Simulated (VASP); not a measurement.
Computed with PBE GGA with D3 dispersion (Becke-Johnson damping), VASP's PBE PAW potentials (set 64) (plane waves; VASP 6.6.1).

A VASP calculation is set up with these files.

POSCAR:
```
TlBr
1
    3.9389106757     0.0000000000     0.0000000000
    0.0000000000     3.9389106757     0.0000000000
    0.0000000000     0.0000000000     3.9389106757
Tl Br
1 1
Direct
  0.0000000000   0.0000000000   0.0000000000
  0.5000000000   0.5000000000   0.5000000000
```

**INCAR**
```
! general
SYSTEM  = TlBr
PREC    = Accurate
ENCUT   = 520
LREAL   = .False.
LASPH   = .True.

! electronic loop
EDIFF   = 1E-7
NELM    = 100
ALGO    = Normal
LMAXMIX = 4

! smearing
ISMEAR  = 0
SIGMA   = 0.05

! functional
GGA     = PE
IVDW    = 12

! ions
ISIF    = 2

! output
LWAVE   = .False.
LCHARG  = .False.
```

KPOINTS:
```
K-points
0
G
  7 7 7
0 0 0
```

POTCAR, in this order: Tl_d Br (PBE.64 set). Program: vasp_std.

What VASP printed:

File OSZICAR:
```
       N       E                     dE             d eps       ncg     rms          rms(c)
DAV:   1     0.103010989548E+03    0.10301E+03   -0.99311E+03   576   0.125E+03
DAV:   2    -0.192039740990E+01   -0.10493E+03   -0.10216E+03   704   0.255E+02
DAV:   3    -0.573790974239E+01   -0.38175E+01   -0.38119E+01   608   0.441E+01
DAV:   4    -0.575973613890E+01   -0.21826E-01   -0.21825E-01   668   0.399E+00
DAV:   5    -0.575994383597E+01   -0.20770E-03   -0.20770E-03   626   0.373E-01    0.300E+00
DAV:   6    -0.553435947653E+01    0.22558E+00   -0.39744E-01   620   0.360E+00    0.177E+00
DAV:   7    -0.551202166164E+01    0.22338E-01   -0.13581E-01   578   0.185E+00    0.907E-01
DAV:   8    -0.551287626729E+01   -0.85461E-03   -0.16272E-02   596   0.962E-01    0.134E-01
DAV:   9    -0.551266448336E+01    0.21178E-03   -0.12020E-03   668   0.224E-01    0.667E-02
DAV:  10    -0.551278074555E+01   -0.11626E-03   -0.33049E-04   584   0.107E-01    0.197E-02
DAV:  11    -0.551277712819E+01    0.36174E-05   -0.53417E-05   614   0.552E-02    0.667E-03
DAV:  12    -0.551277760277E+01   -0.47458E-06   -0.44342E-06   602   0.137E-02    0.153E-03
DAV:  13    -0.551277764003E+01   -0.37260E-07   -0.26735E-07   662   0.366E-03
   1 F= -.60769909E+01 E0= -.60769909E+01  d E =-.109107E-16
```

File OUTCAR:
```
------------------------ aborting loop because EDIFF is reached ----------------------------------------
 Edisp (eV)   -0.56421
  FORCE on cell =-STRESS in cart. coord.  units (eV):
  Direction    XX          YY          ZZ          XY          YZ          ZX
  --------------------------------------------------------------------------------------
  Total       0.24071     0.24071     0.24071     0.00000     0.00000    -0.00000
  in kB       6.31059     6.31059     6.31059     0.00000     0.00000    -0.00000
  external pressure =        6.31 kB  Pullay stress =        0.00 kB
  volume of cell :       61.11
      direct lattice vectors                 reciprocal lattice vectors
     3.938910676  0.000000000  0.000000000     0.253877298  0.000000000  0.000000000
     0.000000000  3.938910676  0.000000000     0.000000000  0.253877298  0.000000000
     0.000000000  0.000000000  3.938910676     0.000000000  0.000000000  0.253877298
  FREE ENERGIE OF THE ION-ELECTRON SYSTEM (eV)
  ---------------------------------------------------
  free  energy   TOTEN  =        -6.0769909143 eV

  energy  without entropy=       -6.0769909143  energy(sigma->0) =       -6.07699091
```
(Selected blocks of OUTCAR.)

The compound is TlBr in the CsCl type structure. This cell is one point of a volume scan, at 0.97 of the reference volume.
